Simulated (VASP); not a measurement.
All values below come from LDA (Ceperley-Alder, Perdew-Zunger), VASP's LDA PAW potentials (set 64) (plane waves; VASP).

VASP input:

File KPOINTS:
```
Automatic mesh
0
Gamma
8 8 8
0 0 0
```

File POSCAR:
```
KBr
1
    0.0000000000     2.9271462986     2.9271462986
    2.9271462986     0.0000000000     2.9271462986
    2.9271462986     2.9271462986     0.0000000000
K Br
1 1
Direct
  0.0000000000   0.0000000000   0.0000000000
  0.5000000000   0.5000000000   0.5000000000
```

INCAR:
```
SYSTEM = KBr
PREC = Accurate
ENCUT = 500
EDIFF = 1E-6
NELM = 100
ALGO = Normal
LREAL = .FALSE.
LASPH = .TRUE.
ISMEAR = 0
SIGMA = 0.05
LMAXMIX = 4
LWAVE = .FALSE.
LCHARG = .FALSE.
IBRION = 2
ISIF = 3
NSW = 40
EDIFFG = -0.02
PSTRESS = 100
```

POTCAR, in this order: K_sv Br (LDA.64 set). Program: vasp_std.

What VASP printed:

**OSZICAR**
```
       N       E                     dE             d eps       ncg     rms          rms(c)
DAV:   1     0.108018351876E+03    0.10802E+03   -0.72542E+03   696   0.119E+03
DAV:   2    -0.448095191241E+00   -0.10847E+03   -0.98191E+02   860   0.299E+02
DAV:   3    -0.640159353680E+01   -0.59535E+01   -0.59140E+01   904   0.611E+01
DAV:   4    -0.663269984736E+01   -0.23111E+00   -0.23090E+00  1200   0.117E+01
DAV:   5    -0.663392348943E+01   -0.12236E-02   -0.12235E-02   880   0.890E-01    0.743E+00
DAV:   6    -0.649436656771E+01    0.13956E+00   -0.21338E-01   836   0.297E+00    0.510E+00
DAV:   7    -0.647624565266E+01    0.18121E-01   -0.12706E-01   896   0.232E+00    0.146E+00
DAV:   8    -0.647492506764E+01    0.13206E-02   -0.17868E-02   868   0.127E+00    0.179E-01
DAV:   9    -0.647495634310E+01   -0.31275E-04   -0.51677E-04   916   0.189E-01    0.740E-02
DAV:  10    -0.647498164742E+01   -0.25304E-04   -0.12319E-04   916   0.972E-02    0.552E-02
DAV:  11    -0.647497347776E+01    0.81697E-05   -0.33133E-05   880   0.525E-02    0.422E-03
DAV:  12    -0.647497366743E+01   -0.18967E-06   -0.20129E-06   776   0.123E-02
   1 F= -.33441926E+01 E0= -.33441926E+01  d E =-.334419E+01
```

**OUTCAR**
```
------------------------ aborting loop because EDIFF is reached ----------------------------------------
  FORCE on cell =-STRESS in cart. coord.  units (eV):
  Direction    XX          YY          ZZ          XY          YZ          ZX
  --------------------------------------------------------------------------------------
  Total        3.1317154      3.1317154      3.1317154      0.0000000      0.0000000      0.0000000
  in kB      100.0298419    100.0298419    100.0298419      0.0000000      0.0000000      0.0000000
  external PRESSURE =       0.0298419 kB  Pullay stress =     100.0000000 kB
  volume of cell :       50.16
      direct lattice vectors                 reciprocal lattice vectors
     0.000000000  2.927146299  2.927146299    -0.170814831  0.170814831  0.170814831
     2.927146299  0.000000000  2.927146299     0.170814831 -0.170814831  0.170814831
     2.927146299  2.927146299  0.000000000     0.170814831  0.170814831 -0.170814831
  FREE ENERGIE OF THE ION-ELECTRON SYSTEM (eV)
  ---------------------------------------------------
  free  energy   TOTEN  =        -6.4749736674 eV

  energy  without entropy=       -6.4749736674  energy(sigma->0) =       -6.47497367
  enthalpy is  TOTEN    =        -3.3441925902 eV   P V=        3.1307810772

 reached required accuracy - stopping structural energy minimisation
```
(Selected blocks of OUTCAR.)

The compound is KBr in the rock salt structure, which is kept here by symmetry: at this pressure real KBr has the CsCl structure. It was relaxed first under an external pressure of 10 GPa.
